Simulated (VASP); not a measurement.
# Sr2YC6 (Fm-3m) in VASP: a series of runs, part 2 of 2

VASP 6.6.1.

### Step 4. Single point, PBE (species swapped into the Cs2ReCl6 type (Fm-3m, No. 225))

Input file INCAR:

```
SYSTEM = Sr2YC6
PREC     = Accurate       ! precision mode
ENCUT    = 520            ! plane-wave cutoff, eV
EDIFF    = 1E-7           ! SCF threshold, eV
ISMEAR   = 0              ! smearing method
SIGMA    = 0.1            ! smearing width, eV
LREAL    = .FALSE.        ! projectors in reciprocal space
LASPH    = .TRUE.         ! aspherical terms in the spheres
NELM     = 100            ! most SCF steps
ALGO     = Normal         ! electronic algorithm
ISIF     = 2              ! what is computed and relaxed
LWAVE    = .FALSE.        ! write WAVECAR
LCHARG   = .TRUE.         ! write CHGCAR
GGA      = PE             ! functional
LELF     = .TRUE.         ! ELF
LVHAR    = .TRUE.       
NBANDS   = 38             ! bands
```

Input file KPOINTS:

```
Automatic mesh
0
G
  4 4 4
  0 0 0
```

Input file POSCAR:

```
Sr2YC6
1.0
    0.0000000000      4.2361753700      4.2361753700
    4.2361753700      0.0000000000      4.2361753700
    4.2361753700      4.2361753700      0.0000000000
Sr Y C
2 1 6
Direct
    0.7500000000      0.7500000000      0.7500000000
    0.2500000000      0.2500000000      0.2500000000
    0.0000000000      0.0000000000      0.0000000000
    0.7703037400      0.2296962600      0.2296962600
    0.2296962600      0.7703037400      0.2296962600
    0.2296962600      0.7703037400      0.7703037400
    0.7703037400      0.7703037400      0.2296962600
    0.2296962600      0.2296962600      0.7703037400
    0.7703037400      0.2296962600      0.7703037400
```

Potentials or basis: VASP PAW PBE potentials, release 64 (Sr_sv, Y_sv, C).

Started as:

```sh
> cat potpaw_PBE.64/Sr_sv/POTCAR potpaw_PBE.64/Y_sv/POTCAR potpaw_PBE.64/C/POTCAR > POTCAR
> mpirun -np 1 vasp_std > vasp.out
```

OUTCAR:

```text
SYSTEM = Sr2YC6
   PREC = Accurate
   ENCUT = 520
   EDIFF = 1E-7
   ISMEAR = 0
   LREAL = .FALSE.
   LASPH = .TRUE.
   NELM = 100
   ISIF = 2
   GGA = PE

 ion  position               nearest neighbor table
   1  0.750  0.750  0.750-   6 3.00   9 3.00   4 3.00   5 3.00   4 3.00   9 3.00   5 3.00   6 3.00
                             7 3.00   7 3.00   8 3.00   8 3.00   3 3.67   3 3.67   3 3.67   3 3.67
   2  0.250  0.250  0.250-   4 3.00   9 3.00   5 3.00   6 3.00   6 3.00   9 3.00   4 3.00   5 3.00
                             7 3.00   7 3.00   8 3.00   8 3.00   3 3.67   3 3.67   3 3.67   3 3.67
   3  0.000  0.000  0.000-   4 1.95   5 1.95   6 1.95   7 1.95   8 1.95   9 1.95   1 3.67   1 3.67
                             1 3.67   2 3.67   1 3.67   2 3.67   2 3.67   2 3.67
   4  0.770  0.230  0.230-   3 1.95   1 3.00   2 3.00   1 3.00   2 3.00
   5  0.230  0.770  0.230-   3 1.95   1 3.00   2 3.00   1 3.00   2 3.00
   6  0.230  0.770  0.770-   3 1.95   1 3.00   1 3.00   2 3.00   2 3.00
   7  0.770  0.770  0.230-   3 1.95   1 3.00   1 3.00   2 3.00   2 3.00
   8  0.230  0.230  0.770-   3 1.95   1 3.00   2 3.00   1 3.00   2 3.00
   9  0.770  0.230  0.770-   3 1.95   1 3.00   1 3.00   2 3.00   2 3.00

  LATTYP: Found a face centered cubic cell.
 ALAT       =     8.4723507400

  Lattice vectors:

 A1 = (   0.0000000000,   4.2361753700,   4.2361753700)
 A2 = (   4.2361753700,   0.0000000000,   4.2361753700)
 A3 = (   4.2361753700,   4.2361753700,   0.0000000000)

Analysis of symmetry for initial positions (statically):
=====================================================================
 Subroutine PRICEL returns:
 Original cell was already a primitive cell.

 Routine SETGRP: Setting up the symmetry group for a
 face centered cubic supercell.

 Subroutine GETGRP returns: Found 48 space group operations
 (whereof 48 operations were pure point group operations)
 out of a pool of 48 trial point group operations.

The static configuration has the point symmetry O_h .

Analysis of symmetry for dynamics (positions and initial velocities):
[... 138 lines left out ...]
   LRPA    =     F    only Hartree local field effects (RPA)
 non-spin polarized calculation
 Gauss-broadening in eV      SIGMA  =   0.10
  energy-cutoff  :      520.00
  volume of cell :      152.04
 maximum number of plane-waves:      4128
 NGX is ok and might be reduce to    48
   NGX = 23   NGY = 23   NGZ = 23

 number of electron      55.0000000 magnetization

 Free energy of the ion-electron system (eV)
  ---------------------------------------------------
  ext. energy  EPLUGINS =         0.00000000
  ---------------------------------------------------
  free energy    TOTEN  =       -38.13005202 eV

  energy without entropy =      -38.08566239  energy(sigma->0) =      -38.10785721

 E-fermi :   1.8902     XC(G=0):  -9.7600

 val. band max:        1.8869552987   @ k =   0.5000   0.5000   0.0000
 cond. band min:       1.9149995733   @ k =   0.5000   0.0000   0.0000
 fundamental gap:      0.0280442746
 Fermi energy:         1.8901506737

 k-point     1 :       0.0000    0.0000    0.0000
  band No.  band energies     occupation
      1     -37.6588      2.00000
      2     -31.7610      2.00000
      3     -31.7422      2.00000
      4     -18.9472      2.00000
      5     -18.9472      2.00000
      6     -18.9472      2.00000
[... 317 lines left out ...]
     37       8.1255      0.00000
     38       8.1255      0.00000

------------------------ aborting loop because EDIFF is reached ----------------------------------------

  FORCE on cell =-STRESS in cart. coord.  units (eV):
  Direction    XX          YY          ZZ          XY          YZ          ZX
  --------------------------------------------------------------------------------------
  -------------------------------------------------------------------------------------
  Total        9.7287016      9.7287016      9.7287016      0.0000000      0.0000000     -0.0000000
  in kB      102.5211996    102.5211996    102.5211996      0.0000000      0.0000000     -0.0000000
  external PRESSURE =     102.5211996 kB  Pullay stress =       0.0000000 kB

 VOLUME and BASIS-vectors are now :
 -----------------------------------------------------------------------------
  energy-cutoff  :      520.00
  volume of cell :      152.04
      direct lattice vectors                 reciprocal lattice vectors
     0.000000000  4.236175370  4.236175370    -0.118030996  0.118030996  0.118030996
     4.236175370  0.000000000  4.236175370     0.118030996 -0.118030996  0.118030996
     4.236175370  4.236175370  0.000000000     0.118030996  0.118030996 -0.118030996

 POSITION                                       TOTAL-FORCE (eV/Angst)
 -----------------------------------------------------------------------------------
      6.35426      6.35426      6.35426         0.000000      0.000000     -0.000000
      2.11809      2.11809      2.11809         0.000000      0.000000     -0.000000
      0.00000      0.00000      0.00000         0.000000      0.000000     -0.000000
      1.94607      4.23618      4.23618         3.775624      0.000000     -0.000000
      4.23618      1.94607      4.23618         0.000000      3.775624     -0.000000
      6.52628      4.23618      4.23618        -3.775624      0.000000     -0.000000
      4.23618      4.23618      6.52628         0.000000      0.000000     -3.775624
      4.23618      4.23618      1.94607         0.000000      0.000000      3.775624
      4.23618      6.52628      4.23618         0.000000     -3.775624     -0.000000
 -----------------------------------------------------------------------------------
    total drift:                               -0.000000     -0.000000     -0.000000

  FREE ENERGIE OF THE ION-ELECTRON SYSTEM (eV)
  ---------------------------------------------------
  free  energy   TOTEN  =       -38.1300520217 eV

  energy  without entropy=      -38.0856623947  energy(sigma->0) =      -38.10785721
```

It took 87 s on 1 thread of Intel Xeon Platinum 8488C (Sapphire Rapids), shared host; peak memory 0.35 GiB.

Results:

| Quantity | Value |
| --- | --- |
| Free energy | -38.1301 eV |
| Pressure | 10.3 GPa |
| Largest force | 3.776 eV/Å |
| Band gap on the k mesh | none (metal or under the smearing width) |

Forces on the atoms (eV/Å):
```
Sr   0.000  0.000  0.000
Sr   0.000  0.000  0.000
Y    0.000  0.000  0.000
C    3.776  0.000  0.000
C    0.000  3.776  0.000
C   -3.776  0.000  0.000
C    0.000  0.000 -3.776
C    0.000  0.000  3.776
C    0.000 -3.776  0.000
```

Caveat: forces of over 1 eV/Å show positions far from the minimum, so gaps and moduli don't describe the material at rest.

### Step 5. Summary

| task | cell | k mesh | cutoff (eV) | gap on the mesh (eV) | pressure (GPa) | largest force (eV/Å) |
| --- | --- | --- | --- | --- | --- | --- |
| single point | species swapped into the Cs2ReCl6 type (Fm-3m, No. 225) | 8 × 8 × 8 | 520 | none | 0.5 | 0.03 |
| relaxation of cell and atoms | relaxed from: species swapped into the Cs2ReCl6 type (Fm-3m, No. 225) | 8 × 8 × 8 | 600 | none | -0.1 | - |
| single point | species swapped into the Cs2ReCl6 type (Fm-3m, No. 225) | 4 × 4 × 4 | 520 | none | 10.3 | 3.78 |

Alike in all rows: level PBE; potentials or basis VASP PAW PBE potentials, release 64 (Sr_sv, Y_sv, C); no spin polarisation; smearing gaussian 0.1 eV.

Caveats: forces of over 1 eV/Å show positions far from the minimum, so gaps and moduli don't describe the material at rest (some runs).

Absolute energies hang on the potentials; compare differences alone.
